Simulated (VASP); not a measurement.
Output of a VASP run:

### OUTCAR
```
 ion  position               nearest neighbor table
   1  0.000  0.000  0.000-   2 2.34   2 2.34   2 2.34   2 2.34   2 2.34   2 2.34
   2  0.500  0.500  0.500-   1 2.34   1 2.34   1 2.34   1 2.34   1 2.34   1 2.34
  LATTYP: Found a face centered cubic cell.
 ALAT       =     4.6716000000
 Subroutine PRICEL returns:
 Original cell was already a primitive cell.
 Subroutine GETGRP returns: Found 48 space group operations
The static configuration has the point symmetry O_h .
The dynamic configuration has the point symmetry O_h .
 Subroutine INISYM returns: Found 48 space group operations
 Subroutine IBZKPT returns following result:
 Found     72 irreducible k-points:

 Following reciprocal coordinates:
            Coordinates               Weight
  0.000000  0.000000  0.000000      1.000000
  0.083333  0.000000  0.000000      8.000000
  0.166667  0.000000  0.000000      8.000000
  0.250000  0.000000  0.000000      8.000000
  0.333333  0.000000  0.000000      8.000000
  0.416667  0.000000  0.000000      8.000000
  0.500000  0.000000  0.000000      4.000000
  0.083333  0.083333  0.000000      6.000000
  0.166667  0.083333  0.000000     24.000000
  0.250000  0.083333  0.000000     24.000000
  0.333333  0.083333  0.000000     24.000000
  0.416667  0.083333  0.000000     24.000000
  0.500000  0.083333  0.000000     24.000000
 -0.416667  0.083333  0.000000     24.000000
 -0.333333  0.083333  0.000000     24.000000
 -0.250000  0.083333  0.000000     24.000000
 -0.166667  0.083333  0.000000     24.000000
 -0.083333  0.083333  0.000000     12.000000
  0.166667  0.166667  0.000000      6.000000
  0.250000  0.166667  0.000000     24.000000
  0.333333  0.166667  0.000000     24.000000
  0.416667  0.166667  0.000000     24.000000
  0.500000  0.166667  0.000000     24.000000
 -0.416667  0.166667  0.000000     24.000000
 -0.333333  0.166667  0.000000     24.000000
 -0.250000  0.166667  0.000000     24.000000
 -0.166667  0.166667  0.000000     12.000000
  0.250000  0.250000  0.000000      6.000000
  0.333333  0.250000  0.000000     24.000000
  0.416667  0.250000  0.000000     24.000000
  0.500000  0.250000  0.000000     24.000000
 -0.416667  0.250000  0.000000     24.000000
 -0.333333  0.250000  0.000000     24.000000
 -0.250000  0.250000  0.000000     12.000000
  0.333333  0.333333  0.000000      6.000000
  0.416667  0.333333  0.000000     24.000000
  0.500000  0.333333  0.000000     24.000000
 -0.416667  0.333333  0.000000     24.000000
 -0.333333  0.333333  0.000000     12.000000
  0.416667  0.416667  0.000000      6.000000
   k-points           NKPTS =     72   k-points in BZ     NKDIM =     72   number of bands    NBANDS=     12
   number of dos      NEDOS =    301   number of ions     NIONS =      2
   total plane-waves  NPLWV =  21952
   dimension x,y,z NGX =    28 NGY =   28 NGZ =   28
   dimension x,y,z NGXF=    56 NGYF=   56 NGZF=   56
   ions per type =               1   1
   PREC   = accura    normal or accurate (medium, high low for compatibility)
   ISTART =      0    job   : 0-new  1-cont  2-samecut
   ICHARG =      2    charge: 1-file 2-atom 10-const
   ISPIN  =      1    spin polarized calculation?
   LNONCOLLINEAR =      F non collinear calculations
   LSORBIT =      F    spin-orbit coupling
   INIWAV =      1    electr: 0-lowe 1-rand  2-diag
   ENCUT  =  520.0 eV  38.22 Ry    6.18 a.u.   6.14  6.14  6.14*2*pi/ulx,y,z
   NELM   =    100;   NELMIN=  2; NELMDL= -5     # of ELM steps
   EDIFF  = 0.1E-05   stopping-criterion for ELM
   LREAL  =      F    real-space projection
   NLSPLINE    = F    spline interpolate recip. space projectors
   LMAXMIX     =    4 max onsite mixed and CHGCAR
   VOSKOWN=      0    Vosko Wilk Nusair interpolation
   EDIFFG = 0.1E-04   stopping-criterion for IOM
   NSW    =      0    number of steps for IOM
   NBLOCK =      1;   KBLOCK =      1    inner block; outer block
   IBRION =     -1    ionic relax: 0-MD 1-quasi-New 2-CG
...
```

File OSZICAR:
```
       N       E                     dE             d eps       ncg     rms          rms(c)
DAV:   1     0.129761217181E+03    0.12976E+03   -0.94658E+03  1728   0.140E+03
DAV:   2    -0.158915173610E+02   -0.14565E+03   -0.13886E+03  2096   0.365E+02
DAV:   3    -0.226881776332E+02   -0.67967E+01   -0.67202E+01  2340   0.773E+01
DAV:   4    -0.229990791574E+02   -0.31090E+00   -0.31074E+00  2408   0.144E+01
DAV:   5    -0.230038369354E+02   -0.47578E-02   -0.47565E-02  2312   0.178E+00    0.196E+01
DAV:   6    -0.196566233998E+02    0.33472E+01   -0.18110E+01  2112   0.329E+01    0.805E+00
DAV:   7    -0.195758412716E+02    0.80782E-01   -0.12504E+00  2212   0.875E+00    0.541E+00
DAV:   8    -0.195629076184E+02    0.12934E-01   -0.26476E-01  2032   0.452E+00    0.961E-01
DAV:   9    -0.195543437532E+02    0.85639E-02   -0.79893E-02  2144   0.176E+00    0.445E-01
DAV:  10    -0.195537989763E+02    0.54478E-03   -0.59738E-03  2024   0.812E-01    0.190E-01
DAV:  11    -0.195537855142E+02    0.13462E-04   -0.48689E-04  2080   0.231E-01    0.325E-02
DAV:  12    -0.195537820993E+02    0.34149E-05   -0.89495E-06  2280   0.330E-02    0.877E-03
DAV:  13    -0.195537821166E+02   -0.17253E-07   -0.41616E-07  1212   0.634E-03
   1 F= -.19553782E+02 E0= -.19554061E+02  d E =0.836305E-03
```

OUTCAR:
```
------------------------ aborting loop because EDIFF is reached ----------------------------------------
  FORCE on cell =-STRESS in cart. coord.  units (eV):
  Direction    XX          YY          ZZ          XY          YZ          ZX
  --------------------------------------------------------------------------------------
  Total       -1.3394968     -1.3394968     -1.3394968      0.0000000     -0.0000000     -0.0000000
  in kB      -84.2006242    -84.2006242    -84.2006242      0.0000000     -0.0000000     -0.0000000
  external PRESSURE =     -84.2006242 kB  Pullay stress =       0.0000000 kB
  volume of cell :       25.49
      direct lattice vectors                 reciprocal lattice vectors
     0.000000000  2.335800000  2.335800000    -0.214059423  0.214059423  0.214059423
     2.335800000  0.000000000  2.335800000     0.214059423 -0.214059423  0.214059423
     2.335800000  2.335800000  0.000000000     0.214059423  0.214059423 -0.214059423
  FREE ENERGIE OF THE ION-ELECTRON SYSTEM (eV)
  ---------------------------------------------------
  free  energy   TOTEN  =       -19.5537821166 eV

  energy  without entropy=      -19.5546184215  energy(sigma->0) =      -19.55406088
```
(Selected blocks of OUTCAR.)

### POSCAR
```
ZrN
1
    0.0000000000     2.3358000000     2.3358000000
    2.3358000000     0.0000000000     2.3358000000
    2.3358000000     2.3358000000     0.0000000000
Zr N
1 1
Direct
  0.0000000000   0.0000000000   0.0000000000
  0.5000000000   0.5000000000   0.5000000000
```

Reconstruct the remaining input files.

Several could match; the one computed here: the input of the run itself, revPBE GGA, plane waves, VASP's PBE PAW potentials (set 64).

### INCAR
```
# general
SYSTEM  = ZrN
PREC    = Accurate
ENCUT   = 520
LREAL   = .FALSE.
LASPH   = .TRUE.   # aspherical one-centre terms

# electronic loop
EDIFF   = 1E-6   # SCF stop (eV)
NELM    = 100   # most electronic steps
ALGO    = Normal
LMAXMIX = 4   # l cut-off of mixed one-centre charges

# smearing
ISMEAR  = 1   # Methfessel-Paxton
SIGMA   = 0.1

# functional
GGA     = RE

# ions
ISIF    = 2   # forces and stress, cell fixed

# output
LWAVE   = .FALSE.
LCHARG  = .FALSE.
```

### KPOINTS
```
Automatic mesh
0
Gamma
12 12 12
0 0 0
```

POTCAR, in this order: Zr_sv N (PBE.64 set). Program: vasp_std.

The compound is ZrN in the rock salt structure. The cell was not relaxed at this level. The run is one of a series of settings (GGA = RE against the base run), some of them coarse on purpose. The electron count is odd and the run is not spin-polarised, which forces a metal.
